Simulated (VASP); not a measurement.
# LuSe in VASP: a series of runs, part 2 of 3

VASP 6.6.1.

## (3) Single point, PBEsol

This run uses another cell than the first one, of 19.71 Å³/atom, 0.922 times its volume.

Contents of INCAR:

```
SYSTEM = LuSe
PREC = Accurate
ENCUT = 520
EDIFF = 1E-7
ISMEAR = 0
SIGMA = 0.15
LREAL = .False.
LASPH = .True.
NELM = 100
ALGO = Normal
ISIF = 2
LWAVE = .False.
LCHARG = .False.
GGA = PS
NBANDS = 22
```

Contents of KPOINTS:

```
Automatic mesh
0
Gamma
  14 14 14
  0 0 0
```

Contents of POSCAR:

```
LuSe
1.0
    0.0000000000      2.6647454779      2.7757765395
    2.6647454779      0.0000000000      2.7757765395
    2.6647454779      2.6647454779      0.0000000000
Lu Se
1 1
Direct
    0.5000000000      0.5000000000      0.5000000000
    0.0000000000      0.0000000000      0.0000000000
```

Potentials or basis: VASP PAW PBE potentials, release 64 (Lu, Se).

Started as:

```sh
$ cat potpaw_PBE.64/Lu/POTCAR potpaw_PBE.64/Se/POTCAR > POTCAR
$ mpirun -np 1 vasp_std > vasp.out
```

OUTCAR:

```text
SYSTEM = LuSe
   PREC = Accurate
   ENCUT = 520
   EDIFF = 1E-7
   ISMEAR = 0
   LREAL = .False.
   LASPH = .True.
   NELM = 100
   ISIF = 2
   GGA = PS

 ion  position               nearest neighbor table
   1  0.500  0.500  0.500-   2 2.66   2 2.66   2 2.66   2 2.66   2 2.78   2 2.78
   2  0.000  0.000  0.000-   1 2.66   1 2.66   1 2.66   1 2.66   1 2.78   1 2.78

  LATTYP: Found a body centered tetragonal cell.
 ALAT       =     3.7685191951
 C/A-ratio  =     1.4731391275

  Lattice vectors:

 A1 = (  -2.6647454779,   0.0000000000,   2.7757765395)
 A2 = (   2.6647454779,   0.0000000000,   2.7757765395)
 A3 = (   0.0000000000,   2.6647454779,  -2.7757765395)

Analysis of symmetry for initial positions (statically):
=====================================================================
 Subroutine PRICEL returns:
 Original cell was already a primitive cell.

 Routine SETGRP: Setting up the symmetry group for a
 body centered tetragonal supercell.

 Subroutine GETGRP returns: Found 16 space group operations
 (whereof 16 operations were pure point group operations)
 out of a pool of 16 trial point group operations.

The static configuration has the point symmetry D_4h.

Analysis of symmetry for dynamics (positions and initial velocities):
=====================================================================
 Subroutine PRICEL returns:
 Original cell was already a primitive cell.

 Routine SETGRP: Setting up the symmetry group for a
 body centered tetragonal supercell.

 Subroutine GETGRP returns: Found 16 space group operations
 (whereof 16 operations were pure point group operations)
 out of a pool of 16 trial point group operations.

The dynamic configuration has the point symmetry D_4h.

 Subroutine INISYM returns: Found 16 space group operations
 (whereof 16 operations are pure point group operations),
 and found     1 'primitive' translations

----------------------------------------------------------------------------------------

                                     Primitive cell

  volume of cell :      39.4208

  direct lattice vectors                    reciprocal lattice vectors
     0.000000000  2.664745478  2.775776539    -0.187635181  0.187635181  0.180129774
     2.664745478  0.000000000  2.775776539     0.187635181 -0.187635181  0.180129774
     2.664745478  2.664745478  0.000000000     0.187635181  0.187635181 -0.180129774

  length of vectors
     3.847831059  3.847831059  3.768519195     0.320718970  0.320718970  0.320718970

  position of ions in fractional coordinates (direct lattice)
     0.500000000  0.500000000  0.500000000
     0.000000000  0.000000000  0.000000000

  ion indices of the primitive-cell ions
   primitive index   ion index
                 1           1
                 2           2

----------------------------------------------------------------------------------------

 KPOINTS: Automatic mesh

Automatic generation of k-mesh.
 Grid dimensions read from file:
 generate k-points for:   14   14   14

 Generating k-lattice:

  Cartesian coordinates                     Fractional coordinates (reciprocal lattice)
    -0.013402513  0.013402513  0.012866412     0.071428571  0.000000000  0.000000000
     0.013402513 -0.013402513  0.012866412     0.000000000  0.071428571  0.000000000
     0.013402513  0.013402513 -0.012866412    -0.000000000 -0.000000000  0.071428571

  Length of vectors
     0.022908498  0.022908498  0.022908498

  Shift w.r.t. Gamma in fractional coordinates (k-lattice)
     0.000000000  0.000000000  0.000000000

 Subroutine IBZKPT returns following result:
 ===========================================

 Found    244 irreducible k-points:

 Following reciprocal coordinates:
            Coordinates               Weight
  0.000000  0.000000  0.000000      1.000000
  0.071429  0.000000  0.000000      8.000000
  0.142857 -0.000000  0.000000      8.000000
  0.214286  0.000000  0.000000      8.000000
  0.285714  0.000000  0.000000      8.000000
  0.357143  0.000000  0.000000      8.000000
[... 16 lines left out ...]
  0.214286  0.142857  0.000000      8.000000
  0.285714  0.142857  0.000000      8.000000
 [... further k-points ...]
   k-points           NKPTS =    244   k-points in BZ     NKDIM =    244   number of bands    NBANDS=     22
   number of dos      NEDOS =    301   number of ions     NIONS =      2
   total plane-waves  NPLWV =  25200
   dimension x,y,z NGX =    30 NGY =   30 NGZ =   28
   dimension x,y,z NGXF=    60 NGYF=   60 NGZF=   56
   ions per type =               1   1
   NGX,Y,Z   is equivalent  to a cutoff of  12.96, 12.96, 12.35 a.u.
   NGXF,Y,Z  is equivalent  to a cutoff of  25.92, 25.92, 24.70 a.u.
 SYSTEM =  LuSe
   PREC   = accura    normal or accurate (medium, high low for compatibility)
   ISTART =      0    job   : 0-new  1-cont  2-samecut
   ICHARG =      2    charge: 1-file 2-atom 10-const
   ISPIN  =      1    spin polarized calculation?
   LNONCOLLINEAR =      F non collinear calculations
   LSORBIT =      F    spin-orbit coupling
   LASPH  =      T    aspherical Exc in radial PAW
   ENCUT  =  520.0 eV  38.22 Ry    6.18 a.u.   7.15  7.15  7.01*2*pi/ulx,y,z
   NELM   =    100;   NELMIN=  2; NELMDL= -5     # of ELM steps
   EDIFF  = 0.1E-06   stopping-criterion for ELM
   LREAL  =      F    real-space projection
   EDIFFG = 0.1E-05   stopping-criterion for IOM
   NSW    =      0    number of steps for IOM
   IBRION =     -1    ionic relax: 0-MD 1-quasi-New 2-CG
   NFREE  =      0    steps in history (QN), initial steepest desc. (CG)
   ISIF   =      2    stress and relaxation
   ISYM   =      2    0-nonsym 1-usesym 2-fastsym
   POTIM  = 0.5000    time-step for ionic-motion
   TEBEG  =    0.0;   TEEND  =   0.0 temperature during run
   PSTRESS=    0.0 pullay stress
   NELECT =      31.0000    total number of electrons
   NUPDOWN=      -1.0000    fix difference up-down
   EMIN   =  10.00;   EMAX   =-10.00  energy-range for DOS
   EFERMI =   0.00;   METHOD = LEGACY
   ISMEAR =     0;   SIGMA  =   0.15  broadening in eV -4-tet -1-fermi 0-gaus
   EFERMI_NEDOS =   21; number of points for ismear=-14 and -15
   IALGO  =     38    algorithm
   IMIX   =      4    mixing-type and parameters
     AMIX     =   0.40;   BMIX     =  1.00
     AMIX_MAG =   1.60;   BMIX_MAG =  1.00
  volume/ion in A,a.u.               =      19.71       133.01
  Fermi-wavevector in a.u.,A,eV,Ry     =   1.511078  2.855522 31.066934  2.283355
  Thomas-Fermi vector in A             =   2.621183
   LORBIT       =      0    0 simple, 1 ext, 2 COOP (PROOUT), +10 PAW based schemes
   GGA     = PS    functional components
   LHFCALC =     F    Hartree Fock is set to
   AEXX    =    0.0000 exact exchange contribution
   IVDW    =     0    specifies the selected vdW correction
   LEPSILON=     F    determine dielectric tensor
   LRPA    =     F    only Hartree local field effects (RPA)
 non-spin polarized calculation
 Gauss-broadening in eV      SIGMA  =   0.15
  energy-cutoff  :      520.00
  volume of cell :       39.42
 maximum number of plane-waves:      1078
 NGX is ok and might be reduce to    30
   NGX = 15   NGY = 15   NGZ = 13

 number of electron      31.0000003 magnetization

 Free energy of the ion-electron system (eV)
  ---------------------------------------------------
  ext. energy  EPLUGINS =         0.00000000
  ---------------------------------------------------
  free energy    TOTEN  =       -11.89273683 eV

  energy without entropy =      -11.88226994  energy(sigma->0) =      -11.88750338

 E-fermi :   6.3769     XC(G=0): -11.7344

 val. band max:        6.3630035309   @ k =  -0.1429   0.0000   0.0714
 cond. band min:       6.3771553143   @ k =   0.3571   0.1429   0.0714
 fundamental gap:      0.0141517834
 Fermi energy:         6.3769264579

 k-point     1 :       0.0000    0.0000    0.0000
  band No.  band energies     occupation
      1     -50.6760      2.00000
      2     -21.3710      2.00000
      3     -21.3710      2.00000
      4     -21.3626      2.00000
      5      -9.8778      2.00000
      6       0.3143      2.00000
[... 14 lines left out ...]
     21       7.7482      0.00000
     22      13.0495      0.00000

 k-point     2 :       0.0714    0.0000    0.0000
  band No.  band energies     occupation
      1     -50.6755      2.00000
      2     -21.3851      2.00000
      3     -21.3715      2.00000
      4     -21.3656      2.00000
      5      -9.8094      2.00000
      6       0.2980      2.00000
[... 542 lines left out ...]
 k-point    24 :       0.2857    0.1429    0.0000
  band No.  band energies     occupation
      1     -50.6711      2.00000
      2     -21.5006      2.00000
      3     -21.3968      2.00000
      4     -21.3950      2.00000
      5      -9.1625      2.00000
      6      -0.1609      2.00000
[... 14 lines left out ...]
     21      11.9322      0.00000
     22      14.2335      0.00000

 [... further k-points ...]
[... 5 lines left out ...]
  --------------------------------------------------------------------------------------
  -------------------------------------------------------------------------------------
  Total        3.5316195      3.5316195      0.5113870      0.0000000      0.0000000      0.0000000
  in kB      143.5352335    143.5352335     20.7842472      0.0000000      0.0000000      0.0000000
  external PRESSURE =     102.6182381 kB  Pullay stress =       0.0000000 kB

 VOLUME and BASIS-vectors are now :
 -----------------------------------------------------------------------------
  energy-cutoff  :      520.00
  volume of cell :       39.42
      direct lattice vectors                 reciprocal lattice vectors
     0.000000000  2.664745478  2.775776539    -0.187635181  0.187635181  0.180129774
     2.664745478  0.000000000  2.775776539     0.187635181 -0.187635181  0.180129774
     2.664745478  2.664745478  0.000000000     0.187635181  0.187635181 -0.180129774

 POSITION                                       TOTAL-FORCE (eV/Angst)
 -----------------------------------------------------------------------------------
      2.66475      2.66475      2.77578        -0.000000      0.000000     -0.000000
      0.00000      0.00000      0.00000         0.000000      0.000000      0.000000
 -----------------------------------------------------------------------------------
    total drift:                                0.000000     -0.000000      0.000000

  FREE ENERGIE OF THE ION-ELECTRON SYSTEM (eV)
  ---------------------------------------------------
  free  energy   TOTEN  =       -11.8927368250 eV

  energy  without entropy=      -11.8822699427  energy(sigma->0) =      -11.88750338
```

OSZICAR:

```text
N       E                     dE             d eps       ncg     rms          rms(c)
DAV:   1     0.141631967743E+03    0.14163E+03   -0.12390E+04 14448   0.439E+03
DAV:   2     0.167944252841E+01   -0.13995E+03   -0.13251E+03 12152   0.500E+02
DAV:   3    -0.115507479159E+02   -0.13230E+02   -0.12997E+02 14930   0.890E+01
DAV:   4    -0.120903927114E+02   -0.53964E+00   -0.53463E+00 15104   0.149E+01
DAV:   5    -0.121049553622E+02   -0.14563E-01   -0.14555E-01 14200   0.235E+00    0.665E+00
DAV:   6    -0.119270029286E+02    0.17795E+00   -0.40303E-01 18388   0.271E+01    0.375E+00
DAV:   7    -0.118955930550E+02    0.31410E-01   -0.15040E-01 16470   0.370E+00    0.102E+00
DAV:   8    -0.118927611961E+02    0.28319E-02   -0.12150E-02 17896   0.221E+00    0.150E-01
DAV:   9    -0.118927005669E+02    0.60629E-04   -0.12555E-03 16996   0.514E-01    0.742E-02
DAV:  10    -0.118927375133E+02   -0.36946E-04   -0.11564E-04 16670   0.183E-01    0.202E-02
DAV:  11    -0.118927368400E+02    0.67325E-06   -0.13874E-05 18164   0.903E-02    0.517E-03
DAV:  12    -0.118927368804E+02   -0.40393E-07   -0.18742E-06 15576   0.129E-02    0.973E-04
DAV:  13    -0.118927368250E+02    0.55397E-07   -0.76914E-08  9784   0.470E-03
   1 F= -.11892737E+02 E0= -.11887503E+02  d E =-.104669E-01
```

It took 2.1 min on 1 thread of AMD EPYC 9R45 (Zen 5), shared host; peak memory 0.33 GiB.

Results:

```yaml
Free_energy: -11.8927 eV
Pressure: 10.3 GPa
```

Stress tensor (GPa, compression positive):
```
14.35  0.00  0.00
 0.00 14.35  0.00
 0.00  0.00  2.08
```

Caveat: the PAW data sets were made with another functional, which shifts forces and pressure a little; spin-orbit coupling is left out, which moves the levels of the heavy elements.

(Continued in part 3 of 3.)
